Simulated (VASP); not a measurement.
All values below come from PBEsol GGA, VASP's PBE PAW potentials (set 64) (plane waves; VASP 6.6.1).

VASP ran on this input.

### INCAR
```
SYSTEM = SrO
PREC = Accurate
ENCUT = 620
EDIFF = 1E-6
NELM = 100
ALGO = Normal
LREAL = .FALSE.
LASPH = .TRUE.
ISMEAR = 0
SIGMA = 0.05
GGA = PS
LMAXMIX = 4
LWAVE = .FALSE.
LCHARG = .FALSE.
IBRION = 2
ISIF = 3
NSW = 40
EDIFFG = -0.02
PSTRESS = 200
```

### KPOINTS
```
Automatic mesh
0
Gamma
9 9 9
0 0 0
```

POSCAR:
```
SrO
1.0
  0.0000000000   2.4412218657   2.4412218657
  2.4412218657   0.0000000000   2.4412218657
  2.4412218657   2.4412218657   0.0000000000
Sr O
1 1
direct
  0.0000000000   0.0000000000   0.0000000000
  0.5000000000   0.5000000000   0.5000000000
```

POTCAR, in this order: Sr_sv O (PBE.64 set). Program: vasp_std.

**Question.** Predict the energy per atom (σ→0), without the pressure–volume term.

**Answer.** 
- energy per atom (σ→0) = -6.191 eV/atom

**OSZICAR**
```
...
DAV:   7    -0.124068897893E+02    0.88663E-01   -0.41802E-01  1024   0.632E+00    0.162E+01
DAV:   8    -0.123826178252E+02    0.24272E-01   -0.12200E-01   952   0.383E+00    0.114E+00
DAV:   9    -0.123821989566E+02    0.41887E-03   -0.12448E-02  1180   0.968E-01    0.203E-01
DAV:  10    -0.123824071514E+02   -0.20819E-03   -0.82279E-04   916   0.305E-01    0.107E-01
DAV:  11    -0.123824297049E+02   -0.22554E-04   -0.76357E-05  1012   0.839E-02    0.342E-02
DAV:  12    -0.123824334362E+02   -0.37313E-05   -0.15582E-05  1100   0.382E-02    0.748E-03
DAV:  13    -0.123824330768E+02    0.35936E-06   -0.19713E-06   940   0.148E-02
   1 F= -.87502213E+01 E0= -.87502213E+01  d E =-.875022E+01
```

The compound is SrO in the rock salt structure. It was relaxed first under an external pressure of 20 GPa. With PSTRESS set, F and E0 in the last line of OSZICAR are enthalpies: they include the pressure–volume term, which the energy per atom above leaves out.
